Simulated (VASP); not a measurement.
Here is the system:

```
Ni2Y
1.0
    0.00000     3.57357     3.57357
    3.57357     0.00000     3.57357
    3.57357     3.57357     0.00000
Y Ni
2 4
Direct
  0.50000   0.50000   0.50000
  0.75000   0.75000   0.75000
  0.12500   0.12500   0.62500
  0.12500   0.62500   0.12500
  0.12500   0.12500   0.12500
  0.62500   0.12500   0.12500
```

All values below come from LDA (Ceperley-Alder, Perdew-Zunger), VASP's LDA PAW potentials (set 64) (plane waves; VASP 6.6.1). Numerical set-up: 300 eV cut-off, 7×7×7 Γ-centred mesh, Fermi-Dirac smearing of 0.14 eV, potentials Y_sv Ni.

At this cut-off the stress carries a Pulay error, which pulls relaxed volumes low.

**Question.** Predict the energy per atom (σ→0), pressure, band gap (on the k-mesh) with the smallest direct gap where there is one.

**Answer.** 
| Quantity | Result |
|---|---|
| band gap (on the k-mesh) | none (metal, semimetal or under 0.01 eV) |
| energy per atom (σ→0) | -7.149 eV/atom |
| pressure | -8.41 GPa |

Only differences to runs with the same potentials and settings are physical.

The structure comes from a computed database's YNi2 entry (Fd-3m); how it stands against other phases isn't given here. The cell was not relaxed at this level. The run is not spin-polarised, so no magnetic state was tried.
